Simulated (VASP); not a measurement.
Output of a VASP run:

File OSZICAR:
```
       N       E                     dE             d eps       ncg     rms          rms(c)
DAV:   1     0.730597279880E+01    0.73060E+01   -0.26919E+03   256   0.697E+02
DAV:   2    -0.906382138690E+01   -0.16370E+02   -0.15761E+02   360   0.657E+01
DAV:   3    -0.939429641273E+01   -0.33048E+00   -0.33048E+00   336   0.112E+01
DAV:   4    -0.939547339269E+01   -0.11770E-02   -0.11770E-02   384   0.773E-01
DAV:   5    -0.939547464630E+01   -0.12536E-05   -0.12537E-05   368   0.262E-02    0.367E+00
DAV:   6    -0.890000953528E+01    0.49547E+00   -0.11699E+00   280   0.464E+00    0.213E+00
DAV:   7    -0.882477374634E+01    0.75236E-01   -0.42088E-01   304   0.296E+00    0.972E-01
DAV:   8    -0.882470974412E+01    0.64002E-04   -0.10948E-02   288   0.763E-01    0.226E-01
DAV:   9    -0.882467355681E+01    0.36187E-04   -0.20872E-04   344   0.984E-02    0.164E-01
DAV:  10    -0.882474374921E+01   -0.70192E-04   -0.25267E-04   296   0.894E-02    0.796E-02
DAV:  11    -0.882473769095E+01    0.60583E-05   -0.10297E-05   296   0.181E-02    0.402E-02
DAV:  12    -0.882473601562E+01    0.16753E-05   -0.88365E-06   288   0.148E-02    0.328E-03
DAV:  13    -0.882473604102E+01   -0.25391E-07   -0.16342E-07   200   0.333E-03
   1 F= -.69693055E+01 E0= -.69691788E+01  d E =-.696931E+01
```

OUTCAR:
```
------------------------ aborting loop because EDIFF is reached ----------------------------------------
  FORCE on cell =-STRESS in cart. coord.  units (eV):
  Direction    XX          YY          ZZ          XY          YZ          ZX
  --------------------------------------------------------------------------------------
  Total        1.8625971      1.8625971      1.8625971     -0.0000000      0.0000000      0.0000000
  in kB       50.1931241     50.1931241     50.1931241     -0.0000000      0.0000000      0.0000000
  external PRESSURE =       0.1931241 kB  Pullay stress =      50.0000000 kB
  volume of cell :       59.45
      direct lattice vectors                 reciprocal lattice vectors
     0.000000000  3.097788468  3.097788468    -0.161405469  0.161405469  0.161405469
     3.097788468  0.000000000  3.097788468     0.161405469 -0.161405469  0.161405469
     3.097788468  3.097788468  0.000000000     0.161405469  0.161405469 -0.161405469
  FREE ENERGIE OF THE ION-ELECTRON SYSTEM (eV)
  ---------------------------------------------------
  free  energy   TOTEN  =        -8.8247360410 eV

  energy  without entropy=       -8.8244825788  energy(sigma->0) =       -8.82460931
  enthalpy is  TOTEN    =        -6.9693055313 eV   P V=        1.8554305097

 reached required accuracy - stopping structural energy minimisation
```
(Selected blocks of OUTCAR.)

POSCAR:
```
Mg2Si
1
    0.0000000000     3.0977884678     3.0977884678
    3.0977884678     0.0000000000     3.0977884678
    3.0977884678     3.0977884678    -0.0000000000
Mg Si
2 1
Direct
  0.2500000000   0.2500000000   0.2500000000
  0.7500000000   0.7500000000   0.7500000000
  0.0000000000   0.0000000000   0.0000000000
```

Write an INCAR and KPOINTS that could have produced this output.

One answer among several that fit: the input of the run itself, PBE GGA, plane waves, VASP's PBE PAW potentials (set 64).

KPOINTS:
```
K-points
0
gamma
6 6 6
```

### INCAR
```
ENCUT  =  500
LASPH  =  T
GGA  =  PE   # PBE
ALGO  =  Normal
PREC  =  Accurate
LCHARG  =  F
ISMEAR  =  0
EDIFF  =  1E-6   # SCF stop (eV)
SIGMA  =  0.05   # width (eV)
NELM  =  100
EDIFFG  =  -0.02   # ionic stop
LWAVE  =  F
ISIF  =  3
LREAL  =  F   # projection in real space or not
IBRION  =  2
NSW  =  40   # most ionic steps
SYSTEM  =  Mg2Si
PSTRESS  =  50
```

POTCAR, in this order: Mg Si (PBE.64 set). Program: vasp_std.

The compound is Mg2Si in the antifluorite structure. It was relaxed first under an external pressure of 5 GPa.
